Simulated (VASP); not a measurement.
OSZICAR of a VASP run on MnSb (NiAs type):

**OSZICAR**
```
       N       E                     dE             d eps       ncg     rms          rms(c)
DAV:   1     0.282746413198E+03    0.28275E+03   -0.17014E+04  3360   0.130E+03
DAV:   2    -0.166604485796E+02   -0.29941E+03   -0.29100E+03  3032   0.380E+02
DAV:   3    -0.310779493002E+02   -0.14418E+02   -0.14008E+02  3544   0.949E+01
DAV:   4    -0.313737398069E+02   -0.29579E+00   -0.29527E+00  3168   0.137E+01
DAV:   5    -0.313804417248E+02   -0.67019E-02   -0.67015E-02  3472   0.228E+00    0.164E+01
DAV:   6    -0.325522131294E+02   -0.11718E+01   -0.34019E+01  3280   0.588E+01    0.169E+01
DAV:   7    -0.294994621101E+02    0.30528E+01   -0.15026E+01  3184   0.414E+01    0.627E+00
DAV:   8    -0.294860345860E+02    0.13428E-01   -0.73730E-01  2952   0.487E+00    0.234E+00
DAV:   9    -0.294636810882E+02    0.22353E-01   -0.12451E-01  3264   0.317E+00    0.793E-01
DAV:  10    -0.294637397495E+02   -0.58661E-04   -0.64781E-03  3104   0.640E-01    0.488E-01
DAV:  11    -0.294631873627E+02    0.55239E-03   -0.88751E-04  3336   0.215E-01    0.258E-01
DAV:  12    -0.294631874413E+02   -0.78604E-07   -0.22561E-04  3216   0.133E-01    0.142E-01
DAV:  13    -0.294631726239E+02    0.14817E-04   -0.72012E-05  3304   0.662E-02    0.612E-02
DAV:  14    -0.294631737318E+02   -0.11079E-05   -0.55291E-06  3160   0.221E-02    0.329E-02
DAV:  15    -0.294631735495E+02    0.18235E-06   -0.21379E-06  3280   0.136E-02    0.860E-03
DAV:  16    -0.294631736298E+02   -0.80302E-07   -0.16537E-07  3248   0.367E-03    0.219E-03
DAV:  17    -0.294631736467E+02   -0.16890E-07   -0.15026E-08  1952   0.981E-04    0.663E-04
DAV:  18    -0.294631736495E+02   -0.27949E-08   -0.49152E-09  1536   0.498E-04
   1 F= -.29463174E+02 E0= -.29462284E+02  d E =-.294632E+02  mag=     4.2456
```

Task: Which electronic solver shows in the log?

Result: It is blocked Davidson (ALGO = Normal, or the opening steps of other solvers). The INCAR had ALGO = Normal.

Task: How was spin treated?

Result: Collinear spin (ISPIN = 2): the summary line carries one mag value, 4.25 μB in the cell.

Task: Can the final energy be trusted as converged?

Result: The run converged. It stopped with EDIFF = 1E-8, NELM = 100, NSW = 30 and EDIFFG = -0.001 after 1 ionic step (LDA (Ceperley-Alder, Perdew-Zunger), plane waves, VASP's LDA PAW potentials (set 64)).

The compound is MnSb in the NiAs type structure. It was relaxed first, which changed the volume by -19 %. The start is the result of an earlier pass.
